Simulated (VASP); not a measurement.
# Bi2Te3 (Tellurobismuthite): what each functional gives for the gap

Aim: the gap of Bi2Te3 (Tellurobismuthite) on one structure at many levels of theory. The starting structure is a measured crystal structure from the Crystallography Open Database. Cell and atoms stay as given. Meshes and data sets differ where the inputs say so.

Calculated with VASP 6.6.1; Kohn-Sham DFT with plane waves and PAW; LDA, PBE, r2SCAN, TB-mBJ, LDA + spin-orbit coupling, r2SCAN + spin-orbit coupling, TB-mBJ + spin-orbit coupling and HSE06.

## 1. The starting structure

Symmetry: R-3m, No. 166, trigonal system. The conventional cell has a = 4.386 Å, b = 4.386 Å, c = 30.497 Å, α = 90.00°, β = 90.00°, γ = 120.00°. Nearest to Bi lie 6 Te at 3.07 to 3.25 Å. Nearest to Te lie 3 Bi at 3.07 Å. Nearest to Te lie 6 Bi at 3.25 Å. Farther neighbours and most contacts between anions are not listed.

Coordinates:

```xyz
5
Lattice="2.1930 1.2661 10.1657 -2.1930 1.2661 10.1657 0.0000 -2.5323 10.1657" Properties=species:S:1:pos:R:3 pbc="T T T"
Bi    0.0000    0.0000   18.2982
Bi    0.0000    0.0000   12.1988
Te    0.0000    0.0000   24.1079
Te    0.0000    0.0000    6.3891
Te    0.0000    0.0000    0.0000
```

## 2. Bands with LDA

LDA, the lowest rung, knows the local density alone.

Input file INCAR:

```
SYSTEM = Bi2Te3
PREC = Accurate
ENCUT = 350
EDIFF = 1E-06
NELM = 100
ISMEAR = 0
SIGMA = 0.03
LREAL = .FALSE.
ALGO = Normal
GGA = CA
NBANDS = 39
LORBIT = 11
LWAVE = .FALSE.
LCHARG = .FALSE.
KPAR = 4
```

Input file POSCAR:

```
Bi2Te3
1.0
    2.1930000000      1.2661291403     10.1656666667
   -2.1930000000      1.2661291403     10.1656666667
    0.0000000000     -2.5322582807     10.1656666667
Bi Te
2 3
Direct
    0.6000000000      0.6000000000      0.6000000000
    0.4000000000      0.4000000000      0.4000000000
    0.7905000000      0.7905000000      0.7905000000
    0.2095000000      0.2095000000      0.2095000000
    0.0000000000      0.0000000000      0.0000000000
```

Input file KPOINTS:

```
Automatic mesh
0
Gamma
6 6 6
0 0 0
```

Input file KPOINTS_OPT:

```
Line mode
8
Line-mode
Reciprocal
  0.00000000   0.00000000   0.00000000 GAMMA
  0.50000000   0.00000000   0.00000000 L

  0.50000000   0.00000000   0.00000000 L
  0.50000000   0.17700839  -0.17700839 B1

  0.82299161   0.50000000   0.17700839 B
  0.50000000   0.50000000   0.50000000 Z

  0.50000000   0.50000000   0.50000000 Z
  0.00000000   0.00000000   0.00000000 GAMMA

  0.00000000   0.00000000   0.00000000 GAMMA
  0.33850420   0.00000000  -0.33850420 X

  0.66149580   0.33850420   0.00000000 Q
  0.50000000   0.50000000   0.00000000 F

  0.50000000   0.50000000   0.00000000 F
  0.66149580   0.66149580   0.17700839 P1

  0.66149580   0.66149580   0.17700839 P1
  0.50000000   0.50000000   0.50000000 Z

  0.50000000   0.00000000   0.00000000 L
  0.82299161   0.33850420   0.33850420 P
```

The projector-augmented-wave data sets are Bi_d and Te (LDA family, release 64).

Launch:

```console
$ mpirun -np 4 vasp_std
```

Log:

```text
[banner, memory and clock lines left out]
running    4 mpi-ranks, on    1 nodes
 distrk:  each k-point on    1 cores,    4 groups
 distr:  one band on    1 cores,    1 groups

 POSCAR found type information on POSCAR BiTe
 POSCAR found :  2 types and       5 ions
 LDA part: xc-table for (Slater(with rela. corr.)+CA(PZ))
 , standard interpolation
 POSCAR, INCAR and KPOINTS ok, starting setup
 FFT: planning ... GRIDC
 FFT: planning ... GRID_SOFT
 FFT: planning ... GRID
 WAVECAR not read
 entering main loop
       N       E                     dE             d eps       ncg     rms          rms(c)
DAV:   1     0.378088813658E+03    0.37809E+03   -0.17086E+04  2512   0.893E+02
DAV:   2     0.179487305507E+02   -0.36014E+03   -0.34109E+03  2635   0.275E+02
DAV:   3    -0.203299598326E+02   -0.38279E+02   -0.37245E+02  3089   0.107E+02
DAV:   4    -0.218049471414E+02   -0.14750E+01   -0.14709E+01  2987   0.235E+01
DAV:   5    -0.218737380893E+02   -0.68791E-01   -0.68787E-01  3745   0.459E+00    0.763E+00
DAV:   6    -0.215827718794E+02    0.29097E+00   -0.25257E-01  3479   0.375E+00    0.533E+00
DAV:   7    -0.215749002328E+02    0.78716E-02   -0.14879E-01  3111   0.148E+00    0.120E+00
DAV:   8    -0.215724062783E+02    0.24940E-02   -0.22555E-02  2868   0.734E-01    0.452E-01
DAV:   9    -0.215719109809E+02    0.49530E-03   -0.24857E-03  3216   0.273E-01    0.274E-01
DAV:  10    -0.215719427707E+02   -0.31790E-04   -0.62702E-04  2902   0.101E-01    0.496E-02
DAV:  11    -0.215719398571E+02    0.29136E-05   -0.28213E-05  2859   0.320E-02    0.232E-02
DAV:  12    -0.215719418785E+02   -0.20213E-05   -0.13057E-05  2956   0.148E-02    0.128E-02
DAV:  13    -0.215719420281E+02   -0.14965E-06   -0.77409E-07  1875   0.476E-03
   1 F= -.21571942E+02 E0= -.21571942E+02  d E =-.315017E-08
 Start KPOINTS_OPT (optional k-point list driver)
k-point batch [1-32\72]
       N       E                     dE             ncg
DAV:   1     0.243968775402E+04   -0.17285E+05     2512
DAV:   2    -0.903290104521E+04   -0.11473E+05     2672
DAV:   3    -0.102730482731E+05   -0.12401E+04     3016
DAV:   4    -0.103213764399E+05   -0.48328E+02     2941
DAV:   5    -0.103237944860E+05   -0.24180E+01     3654
DAV:   6    -0.103238252826E+05   -0.30797E-01     3217
DAV:   7    -0.103238260901E+05   -0.80752E-03     3684
DAV:   8    -0.103238261006E+05   -0.10525E-04     2825
DAV:   9    -0.103238261010E+05   -0.41774E-06     1833
[...]
k-point batch [65-72\72]
       N       E                     dE             ncg
DAV:   1     0.228031720891E+05   -0.81643E+04      624
DAV:   2     0.199215568263E+05   -0.28816E+04      640
DAV:   3     0.196222584118E+05   -0.29930E+03      774
DAV:   4     0.196113647818E+05   -0.10894E+02      744
DAV:   5     0.196107889936E+05   -0.57579E+00      969
DAV:   6     0.196107828511E+05   -0.61425E-02      770
DAV:   7     0.196107826447E+05   -0.20634E-03      962
DAV:   8     0.196107826422E+05   -0.25545E-05      668
DAV:   9     0.196107826420E+05   -0.11133E-06      473
```

Run time: 5.7 min. Hardware: 4 MPI ranks of AMD EPYC 7R43, shared host; peak memory 2 GiB; 23 min of CPU time.

The logs omit lines about the potential files and the build; timing stands in the text.

OUTCAR, selected parts (step 2):

```text
ion  position               nearest neighbor table
   1  0.600  0.600  0.600-   4 3.07   4 3.07   4 3.07   5 3.25   5 3.25   5 3.25
   2  0.400  0.400  0.400-   3 3.07   3 3.07   3 3.07   5 3.25   5 3.25   5 3.25
   3  0.791  0.791  0.791-   2 3.07   2 3.07   2 3.07   4 3.64   4 3.64   4 3.64
   4  0.209  0.209  0.209-   1 3.07   1 3.07   1 3.07   3 3.64   3 3.64   3 3.64
   5  0.000  0.000  0.000-   1 3.25   2 3.25   1 3.25   1 3.25   2 3.25   2 3.25

  LATTYP: Found a trigonal (rhomboedric) cell.
 ALAT       =    10.4763118882
 COS(alpha) =     0.9123624111

 Subroutine GETGRP returns: Found 12 space group operations
 (whereof 12 operations were pure point group operations)

The static configuration has the point symmetry D_3d.

 Found     32 irreducible k-points:

   k-points           NKPTS =     32   k-points in BZ     NKDIM =     32   number of bands    NBANDS=     39

   dimension x,y,z NGX =    64 NGY =   64 NGZ =   64
   dimension x,y,z NGXF=   128 NGYF=  128 NGZF=  128

   ENCUT  =  350.0 eV  25.72 Ry    5.07 a.u.  15.98 15.98 15.98*2*pi/ulx,y,z

   NELECT =      48.0000    total number of electrons

 k-points in reciprocal lattice and weights: Automatic mesh
   0.00000000  0.00000000  0.00000000       0.005
   0.16666667 -0.00000000  0.00000000       0.028
   0.33333333  0.00000000  0.00000000       0.028
   0.50000000 -0.00000000  0.00000000       0.014
   0.16666667  0.16666667  0.00000000       0.028
   0.33333333  0.16666667  0.00000000       0.056
   0.50000000  0.16666667  0.00000000       0.056
  -0.33333333  0.16666667 -0.00000000       0.056
  -0.16666667  0.16666667  0.00000000       0.028
[...]
-0.33333333  0.50000000  0.33333333       0.028
   0.50000000  0.50000000  0.50000000       0.005

 average (electrostatic) potential at core
       1-105.2839       2-105.2839       3 -89.1091       4 -89.1091       5 -88.9100

 E-fermi :   6.1261

 k-point     1 :       0.0000    0.0000    0.0000
  band No.  band energies     occupation
    ...
     20       4.3223      2.00000
     21       4.3223      2.00000
     22       5.1785      2.00000
     23       5.1785      2.00000
     24       6.0274      2.00000
     25       6.2247      0.00000
     26       6.6383      0.00000
     27       6.6383      0.00000
     28       7.9369      0.00000
     29       8.0899      0.00000
    ...

 k-point     2 :       0.1667   -0.0000    0.0000
  band No.  band energies     occupation
    ...
     20       4.2552      2.00000
     21       4.5680      2.00000
     22       4.9563      2.00000
     23       5.0328      2.00000
     24       5.4845      2.00000
     25       7.1328      0.00000
     26       7.3386      0.00000
     27       7.4954      0.00000
     28       7.9904      0.00000
     29       8.0068      0.00000
    ...

 k-point     3 :       0.3333    0.0000    0.0000
  band No.  band energies     occupation
    ...
     20       3.4374      2.00000
     21       3.4546      2.00000
     22       4.6135      2.00000
     23       5.1096      2.00000
     24       5.4108      2.00000
     25       6.8222      0.00000
     26       7.2509      0.00000
     27       7.7960      0.00000
     28       8.7080      0.00000
     29       9.0833      0.00000
    ...

  Total       -1.8222354     -1.8222354     -2.2854231      0.0000000      0.0000000      0.0000000
  in kB      -17.2389695    -17.2389695    -21.6208840      0.0000000      0.0000000      0.0000000
  external PRESSURE =     -18.6996077 kB  Pullay stress =       0.0000000 kB

  energy-cutoff  :      350.00
  volume of cell :      169.36
      direct lattice vectors                 reciprocal lattice vectors
     2.193000000  1.266129140 10.165666667     0.227998176  0.131634808  0.032790111
    -2.193000000  1.266129140 10.165666667    -0.227998176  0.131634808  0.032790111
     0.000000000 -2.532258281 10.165666667     0.000000000 -0.263269617  0.032790111

 POSITION                                       TOTAL-FORCE (eV/Angst)
 -----------------------------------------------------------------------------------
      0.00000     -0.00000     18.29820        -0.000000      0.000000     -0.047917
      0.00000     -0.00000     12.19880        -0.000000     -0.000000      0.047917
      0.00000     -0.00000     24.10788        -0.000000      0.000000     -0.149540
      0.00000     -0.00000      6.38912        -0.000000     -0.000000      0.149540
      0.00000      0.00000      0.00000         0.000000     -0.000000      0.000000
 -----------------------------------------------------------------------------------
    total drift:                               -0.000000     -0.000000     -0.000000

  FREE ENERGIE OF THE ION-ELECTRON SYSTEM (eV)
  ---------------------------------------------------
  free  energy   TOTEN  =       -21.5719420281 eV

  energy  without entropy=      -21.5719420250  energy(sigma->0) =      -21.57194203

 total charge
# of ion       s       p       d       tot
------------------------------------------
    1        1.598   1.152   9.940  12.691
    2        1.598   1.152   9.940  12.691
    3        1.414   1.908   0.026   3.348
    4        1.414   1.908   0.026   3.348
    5        1.394   1.971   0.024   3.389
--------------------------------------------------
tot          7.418   8.091  19.957  35.466

[... 3 further parts left out ...]
```

Spin-orbit coupling is off here; with elements this heavy it can split and shift levels by tenths of an eV, and by up to about 1 eV where a band edge is a 6p state.

LDA gives a direct gap of 0.197 eV.

## 3. Bands with PBE

PBE, the usual starting point, adds the gradient of the density.

Changes to INCAR since step 2:

```diff
@@ -9,3 +9,3 @@
 ALGO = Normal
-GGA = CA
+GGA = PE
 NBANDS = 39
```

POSCAR is that of step 2.

KPOINTS is that of step 2.

KPOINTS_OPT is that of step 2.

PAW data sets: Bi_d and Te (PBE family, release 64).

Launch:

```console
$ mpirun -np 4 vasp_std
```

Log:

```text
[banner, memory and clock lines left out]
running    4 mpi-ranks, on    1 nodes
[...]
LDA part: xc-table for (Slater+PW92), standard interpolation
 POSCAR, INCAR and KPOINTS ok, starting setup
[...]
entering main loop
       N       E                     dE             d eps       ncg     rms          rms(c)
DAV:   1     0.378845130528E+03    0.37885E+03   -0.17128E+04  2512   0.895E+02
DAV:   2     0.206212140113E+02   -0.35822E+03   -0.33914E+03  2643   0.275E+02
DAV:   3    -0.171152190978E+02   -0.37736E+02   -0.36749E+02  3065   0.106E+02
DAV:   4    -0.185290588616E+02   -0.14138E+01   -0.14101E+01  2971   0.231E+01
[...]
DAV:  12    -0.183291033356E+02   -0.66238E-05   -0.14267E-05  2677   0.151E-02    0.134E-02
DAV:  13    -0.183291052481E+02   -0.19125E-05   -0.33541E-06  2613   0.951E-03    0.208E-03
DAV:  14    -0.183291052568E+02   -0.87311E-08   -0.27063E-07  1824   0.333E-03
   1 F= -.18329105E+02 E0= -.18329105E+02  d E =-.128699E-12
 Start KPOINTS_OPT (optional k-point list driver)
k-point batch [1-32\72]
       N       E                     dE             ncg
DAV:   1     0.261632097207E+04   -0.17109E+05     2512
DAV:   2    -0.878483501317E+04   -0.11401E+05     2656
DAV:   3    -0.100173574290E+05   -0.12325E+04     3002
DAV:   4    -0.100644198560E+05   -0.47062E+02     2948
DAV:   5    -0.100667382330E+05   -0.23184E+01     3707
DAV:   6    -0.100667653911E+05   -0.27158E-01     3199
DAV:   7    -0.100667662293E+05   -0.83815E-03     3751
DAV:   8    -0.100667662391E+05   -0.97904E-05     2754
DAV:   9    -0.100667662395E+05   -0.44035E-06     1826
[...]
k-point batch [65-72\72]
       N       E                     dE             ncg
DAV:   1     0.228480079103E+05   -0.81195E+04      624
DAV:   2     0.199823513750E+05   -0.28657E+04      640
DAV:   3     0.196862246625E+05   -0.29613E+03      758
DAV:   4     0.196756694398E+05   -0.10555E+02      744
DAV:   5     0.196751183806E+05   -0.55106E+00      961
DAV:   6     0.196751125039E+05   -0.58766E-02      770
DAV:   7     0.196751122995E+05   -0.20437E-03      961
DAV:   8     0.196751122970E+05   -0.25317E-05      675
DAV:   9     0.196751122969E+05   -0.11094E-06      473
```

Wall time 5.8 min (4 MPI ranks); peak memory 2.3 GiB.

Parts of OUTCAR (step 3):

```text
  Total        1.8378092      1.8378092      1.6522957      0.0000000     -0.0000000      0.0000000
  in kB       17.3863032     17.3863032     15.6312825      0.0000000     -0.0000000      0.0000000
  external PRESSURE =      16.8012963 kB  Pullay stress =       0.0000000 kB

 POSITION                                       TOTAL-FORCE (eV/Angst)
 -----------------------------------------------------------------------------------
      0.00000     -0.00000     18.29820         0.000000      0.000000     -0.014677
      0.00000     -0.00000     12.19880         0.000000     -0.000000      0.014677
      0.00000     -0.00000     24.10788         0.000000      0.000000     -0.023252
      0.00000     -0.00000      6.38912         0.000000     -0.000000      0.023252
      0.00000      0.00000      0.00000         0.000000      0.000000      0.000000
 -----------------------------------------------------------------------------------
    total drift:                               -0.000000     -0.000000     -0.000000

  FREE ENERGIE OF THE ION-ELECTRON SYSTEM (eV)
  ---------------------------------------------------
  free  energy   TOTEN  =       -18.3291052568 eV

  energy  without entropy=      -18.3291052568  energy(sigma->0) =      -18.32910526

[... 2 parts as in an earlier step ...]

[... 1 further part left out ...]
[key lines of the parts left out:]
E-fermi :   6.3685
```

PBE gives a direct gap of 0.280 eV. The least gap is +0.082 eV from that of LDA.

## 4. Bands with r2SCAN

r2SCAN adds the kinetic-energy density, costs more than a GGA and is run with LASPH.

Changes to INCAR since step 3:

```diff
@@ -9,3 +9,4 @@
 ALGO = Normal
-GGA = PE
+METAGGA = R2SCAN
+LASPH = .TRUE.
 NBANDS = 39
```

POSCAR is that of step 3.

KPOINTS is that of step 3.

KPOINTS_OPT is that of step 3.

Launch:

```console
$ mpirun -np 4 vasp_std
```

Log:

```text
[banner, memory and clock lines left out]
running    4 mpi-ranks, on    1 nodes
[...]
|                                                                             |
|               ----> ADVICE to this user running VASP <----                  |
|                                                                             |
|     You enforced a specific xc type in the INCAR file but a different       |
|     [... a line on the potential file left out ...]
|     I HOPE YOU KNOW WHAT YOU ARE DOING!                                     |
|                                                                             |

 LDA part: xc-table for (None), standard interpolation
 POSCAR, INCAR and KPOINTS ok, starting setup
[...]
entering main loop
       N       E                     dE             d eps       ncg     rms          rms(c)
DAV:   1     0.205516889371E+03    0.20552E+03   -0.17575E+04  2512   0.919E+02
DAV:   2    -0.163817234537E+03   -0.36933E+03   -0.34997E+03  2612   0.283E+02
[...]
DAV:  13    -0.194511231017E+03   -0.92290E-05   -0.14973E-05  2846   0.213E-02    0.520E-03
DAV:  14    -0.194511230672E+03    0.34487E-06   -0.35687E-07  1802   0.395E-03
   1 F= -.19451123E+03 E0= -.19451123E+03  d E =-.451929E-16
 Start KPOINTS_OPT (optional k-point list driver)
k-point batch [1-32\72]
       N       E                     dE             ncg
DAV:   1     0.223727459129E+04   -0.17488E+05     2512
DAV:   2    -0.960563564812E+04   -0.11843E+05     2672
DAV:   3    -0.108824192131E+05   -0.12768E+04     3016
DAV:   4    -0.109310429678E+05   -0.48624E+02     2967
DAV:   5    -0.109334133003E+05   -0.23703E+01     3646
DAV:   6    -0.109334466693E+05   -0.33369E-01     3219
DAV:   7    -0.109334476425E+05   -0.97320E-03     3676
DAV:   8    -0.109334476564E+05   -0.13872E-04     2914
DAV:   9    -0.109334476568E+05   -0.40575E-06     1822
k-point batch [33-64\72]
       N       E                     dE             ncg
DAV:   1     0.201180638421E+04   -0.25685E+05     2520
DAV:   2    -0.980556500996E+04   -0.11817E+05     2620
DAV:   3    -0.110589565110E+05   -0.12534E+04     3055
DAV:   4    -0.111058260628E+05   -0.46870E+02     3012
DAV:   5    -0.111081808944E+05   -0.23548E+01     3651
DAV:   6    -0.111082124562E+05   -0.31562E-01     3270
```

Wall time 21 min (4 MPI ranks).

The run was stopped at its time limit.

[end of part 1 of 2]

[Lines on the potential files, build, host, timing and source positions are cut from VASP's logs without a mark.]

[Logs are printed without paths, hosts, clocks, repeated set-up lines and the standing remarks that a program may print on its own settings, such as how far it seeks lower states.]

[Hosts, paths, dates, database ids (printed as entryN), source tags and the programs' standing remarks are cut or masked in the printed files.]
